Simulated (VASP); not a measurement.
Calculation: PBEsol GGA, VASP's PBE PAW potentials (set 64) (plane waves; VASP 6.6.1).

Input for VASP

**INCAR**
```
SYSTEM = ZnGeP2
PREC = Accurate
ENCUT = 400
EDIFF = 1E-7
NELM = 100
ALGO = Normal
LREAL = .FALSE.
LASPH = .TRUE.
ISMEAR = 0
SIGMA = 0.05
GGA = PS
LMAXMIX = 4
LWAVE = .FALSE.
LCHARG = .FALSE.
LORBIT = 11
ICHARG = 11
```

### KPOINTS
```
k-points along high-symmetry lines
10
Line-mode
Reciprocal
  0.000000   0.000000   0.000000 ! GAMMA
  0.000000  -0.000000   0.500000 ! X

  0.000000  -0.000000   0.500000 ! X
  0.250000   0.250000   0.250000 ! P

  0.250000   0.250000   0.250000 ! P
  0.000000   0.500000   0.000000 ! N

  0.000000   0.500000   0.000000 ! N
  0.000000   0.000000   0.000000 ! GAMMA

  0.000000   0.000000   0.000000 ! GAMMA
  0.500000   0.500000  -0.500000 ! M

  0.500000   0.500000  -0.500000 ! M
  0.314975   0.685025  -0.314975 ! S

 -0.314975   0.314975   0.314975 ! S_0
  0.000000   0.000000   0.000000 ! GAMMA

  0.000000  -0.000000   0.500000 ! X
 -0.129950   0.129950   0.500000 ! R

  0.500000   0.500000  -0.129950 ! G
  0.500000   0.500000  -0.500000 ! M
```

**POSCAR**
```
ZnGeP2
10.6876210
 -0.2539045165   0.2539045165   0.5000000200
  0.2539045165  -0.2539045165   0.5000000200
  0.2539045165   0.2539045165  -0.5000000200
Zn Ge P
2 2 4
Cartesian
 -0.2539045165   0.2539045165   0.5000000200
  0.0000000000   0.2539045165   0.2500000100
  0.0000000000   0.0000000000   0.5000000200
  0.2539045165   0.0000000000   0.2500000100
  0.1258628689   0.1269522582   0.6250000250
  0.1269522582  -0.1258628689   0.3750000150
  0.1280416476   0.1269522582   0.1250000050
  0.1269522582   0.3797673854  -0.1250000050
```

POTCAR, in this order: Zn Ge_d P (PBE.64 set). Program: vasp_std. Read from the step before: CHGCAR.

Output

File OSZICAR:
```
       N       E                     dE             d eps       ncg     rms          rms(c)
DAV:   1     0.608594507136E+03    0.60859E+03   -0.29286E+04  9248   0.272E+03
DAV:   2     0.723761164854E+02   -0.53622E+03   -0.52270E+03  7740   0.729E+02
DAV:   3    -0.299874662278E+02   -0.10236E+03   -0.10019E+03  8630   0.189E+02
DAV:   4    -0.363184508059E+02   -0.63310E+01   -0.63011E+01  9439   0.531E+01
DAV:   5    -0.364627026940E+02   -0.14425E+00   -0.14411E+00  9369   0.855E+00
DAV:   6    -0.364674788988E+02   -0.47762E-02   -0.47754E-02 10214   0.139E+00
DAV:   7    -0.364676426298E+02   -0.16373E-03   -0.16372E-03 10268   0.222E-01
DAV:   8    -0.364676491235E+02   -0.64937E-05   -0.64935E-05 10466   0.380E-02
DAV:   9    -0.364676493106E+02   -0.18710E-06   -0.18709E-06  8447   0.563E-03
DAV:  10    -0.364676493178E+02   -0.71377E-08   -0.72081E-08  6530   0.125E-03
   1 F= -.36467649E+02 E0= -.36467649E+02  d E =-.449430E-13
```

### OUTCAR
```
 val. band max:        4.4260265457   @ k =   0.0000   0.0000   0.0000

 cond. band min:       5.4970552720   @ k =   0.4383   0.5617  -0.4383



 k-point     1 :       0.0000    0.0000    0.0000
  band No.  band energies     occupation
      1     -20.3888      2.00000
      2     -20.3876      2.00000
      3     -20.3876      2.00000
      4     -20.3823      2.00000
      5     -20.3765      2.00000
      6     -20.3765      2.00000
      7     -20.3550      2.00000
      8     -20.3515      2.00000
      9     -20.3499      2.00000
     10     -20.3464      2.00000
     11      -8.9271      2.00000
     12      -5.8306      2.00000
     13      -5.8298      2.00000
     14      -5.8298      2.00000
     15      -4.9778      2.00000
     16      -2.7298      2.00000
     17      -2.6514      2.00000
     18      -2.6144      2.00000
     19      -2.6144      2.00000
     20      -2.5622      2.00000
     21      -2.4605      2.00000
     22      -2.4496      2.00000
     23      -2.3152      2.00000
     24      -2.3017      2.00000
     25      -2.2716      2.00000
     26      -2.2716      2.00000
     27      -0.7455      2.00000
     28       0.0648      2.00000
     29       0.0648      2.00000
     30       0.3744      2.00000
     31       0.6676      2.00000
     32       1.7371      2.00000
     33       1.7371      2.00000
     34       4.3405      2.00000
     35       4.3405      2.00000
     36       4.4260      2.00000
     37       5.6561      0.00000
     38       5.8343      0.00000
     39       5.9158      0.00000
     40       7.5289      0.00000
     41       7.5289      0.00000
     42       7.6147      0.00000
     43       9.0818      0.00000

 k-point     2 :       0.0000    0.0000    0.0556
  band No.  band energies     occupation
      1     -20.3888      2.00000
      2     -20.3876      2.00000
      3     -20.3874      2.00000
      4     -20.3823      2.00000
      5     -20.3766      2.00000
      6     -20.3765      2.00000
...
```

The density is held fixed in this step, so its total energy and stress have no physical meaning.

The compound is ZnGeP2 in the chalcopyrite structure. It was relaxed first.
